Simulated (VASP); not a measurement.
VASP runs on CoPt (L1_0) share one base input (PBE GGA, plane waves, VASP's PBE PAW potentials (set 64)) and change the settings named in each case.

**KPOINTS**
```
K-points
0
Gamma
 12 12 9
0 0 0
```

### POSCAR
```
CoPt
1
    2.6900000000     0.0000000000     0.0000000000
    0.0000000000     2.6900000000     0.0000000000
    0.0000000000     0.0000000000     3.7000000000
Co Pt
1 1
Direct
  0.0000000000   0.0000000000   0.0000000000
  0.5000000000   0.5000000000   0.5000000000
```

**INCAR**
```
! general
SYSTEM  = CoPt
PREC    = Accurate
ENCUT   = 400
LREAL   = F
LASPH   = T

! electronic loop
EDIFF   = 1E-6
NELM    = 100
ALGO    = Normal
LMAXMIX = 6

! smearing
ISMEAR  = 1
SIGMA   = 0.1

! functional
GGA     = PE

! spin
ISPIN   = 2
MAGMOM  = 2.0 0.0

! ions
ISIF    = 2

! output
LWAVE   = F
LCHARG  = F
LORBIT  = 10
```

POTCAR, in this order: Co Pt (PBE.64 set). Program: vasp_std.

```json
[
 {"change": "base run", "E(σ→0) (eV/atom)": "-6.6535", "pressure (GPa)": "1.45", "moment (μB)": "2.27", "−TS (eV)": "-0.0008", "irreducible k-points": "140"},
 {"change": "KPOINTS 1×1×1 Γ-centred mesh", "E(σ→0) (eV/atom)": "-9.0925", "pressure (GPa)": "11.62", "moment (μB)": "3.01", "−TS (eV)": "0.0035", "irreducible k-points": "1"},
 {"change": "KPOINTS 4×4×3 Γ-centred mesh", "E(σ→0) (eV/atom)": "-6.7151", "pressure (GPa)": "0.79", "moment (μB)": "2.24", "−TS (eV)": "0.0015", "irreducible k-points": "12"},
 {"change": "KPOINTS 5×5×4 Γ-centred mesh", "E(σ→0) (eV/atom)": "-6.6115", "pressure (GPa)": "2.27", "moment (μB)": "2.41", "−TS (eV)": "0.0019", "irreducible k-points": "18"},
 {"change": "KPOINTS 7×7×5 Γ-centred mesh", "E(σ→0) (eV/atom)": "-6.6513", "pressure (GPa)": "1.24", "moment (μB)": "2.22", "−TS (eV)": "0.0007", "irreducible k-points": "30"},
 {"change": "KPOINTS 8×8×6 Γ-centred mesh", "E(σ→0) (eV/atom)": "-6.6624", "pressure (GPa)": "1.69", "moment (μB)": "2.35", "−TS (eV)": "0.0002", "irreducible k-points": "60"},
 {"change": "KPOINTS 16×16×12 Γ-centred mesh", "E(σ→0) (eV/atom)": "[?]", "pressure (GPa)": "[?]", "moment (μB)": "2.24", "−TS (eV)": "[?]", "irreducible k-points": "315"}
]
```

Q: What belongs in the gaps?

A: 
- KPOINTS 16×16×12 Γ-centred mesh, E(σ→0) (eV/atom): -6.6562
- KPOINTS 16×16×12 Γ-centred mesh, pressure (GPa): 1.25
- KPOINTS 16×16×12 Γ-centred mesh, −TS (eV): 0.0008

Unless said otherwise, spin-orbit coupling is left out, though it shifts the bands of the heavy elements here.

Left out are runs that ran out of time, are held back, or changed the cell or the kind of run, fixed moments of cells without a moment, rows past the twelfth, gaps on odd meshes, pressures of charged cells and columns that move by less than the noise.

The compound is CoPt in the L1_0 structure. The cell was not relaxed at this level. The spin order is the one that the start imposed; others were not tried in this run.
